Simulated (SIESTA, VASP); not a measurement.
An input for SIESTA (LDA PW92, numerical atomic orbitals DZP, PseudoDojo LDA standard norm-conserving potentials (rewritten from UPF to PSML)):

```
# files in the folder: Hg.psml O.psml (PseudoDojo LDA standard)
SystemName  HgO
SystemLabel siesta

NumberOfAtoms                6
NumberOfSpecies              2
%block ChemicalSpeciesLabel
  1 80 Hg
  2 8 O
%endblock ChemicalSpeciesLabel
LatticeConstant              1.0 Bohr
%block LatticeVectors
     6.838172403    0.000000000    0.000000000
    -3.419085257    5.922031288    0.000000000
     0.000000000    0.000000000   16.713125240
%endblock LatticeVectors
AtomicCoordinatesFormat      Bohr
%block AtomicCoordinatesAndAtomicSpecies
     0.821504069    1.422886458    8.356562620  1
     5.195164720    0.000000000   13.927598796  1
    -2.597581642    4.499144831    2.785526444  1
     1.848392702    3.201509335    0.000000000  2
     3.141388020    0.000000000    5.571036176  2
    -1.570693576    2.720521954   11.142089064  2
%endblock AtomicCoordinatesAndAtomicSpecies

XC.functional                LDA
XC.authors                   PW92
PAO.BasisSize                DZP
PAO.EnergyShift              0.005 Ry
MeshCutoff                   300 Ry
%block kgrid.MonkhorstPack
    7   0   0  0.0
    0   7   0  0.0
    0   0   3  0.0
%endblock kgrid.MonkhorstPack
OccupationFunction           FD
ElectronicTemperature        10 K

MaxSCFIterations             150
SCF.Mixer.Method             Pulay
SCF.Mixer.Weight             0.25
SCF.Mixer.History            6
SCF.DM.Tolerance             1.0E-05
Diag.ParallelOverK           true
WriteForces                  true
```

Question: Translate it to VASP.

Answer: One set of files that does it:

### KPOINTS
```
Automatic mesh
0
Gamma
7 7 3
0 0 0
```

POSCAR:
```
HgO
3.6186050
  1.0000000000   0.0000000000   0.0000000000
 -0.4999998618   0.8660254435   0.0000000000
  0.0000000000   0.0000000000   2.4440924058
Hg O
3 3
direct
  0.2402700000   0.2402700000   0.5000000000
  0.7597300000   0.0000000000   0.8333330000
  0.0000000000   0.7597300000   0.1666670000
  0.5406100000   0.5406100000   0.0000000000
  0.4593900000   0.0000000000   0.3333330000
  0.0000000000   0.4593900000   0.6666670000
```

### INCAR
```
NELM  =  100
ALGO  =  Normal   ! blocked Davidson
LWAVE  =  F
SIGMA  =  0.01
LASPH  =  T   ! aspherical one-centre terms
ISIF  =  2
ISMEAR  =  0   ! Gaussian
LMAXMIX  =  6
LCHARG  =  F
PREC  =  Accurate
LREAL  =  F   ! projection in real space or not
ENCUT  =  400   ! plane-wave cut-off (eV)
SYSTEM  =  HgO
EDIFF  =  1E-6   ! SCF stop (eV)
```

POTCAR, in this order: Hg O (LDA.64 set). Program: vasp_std.

The two runs describe the same crystal, functional and task. Each code takes its own potentials, basis and convergence tests.

Fixed occupations appear in VASP as a very narrow Gaussian smearing.

VASP's LDA is the Perdew-Zunger fit; the other code's may be Perdew-Wang, which differs slightly.

The structure comes from a computed database's HgO entry (P3_121); how it stands against other phases isn't given here. The cell was not relaxed at this level, and it may have been scaled.
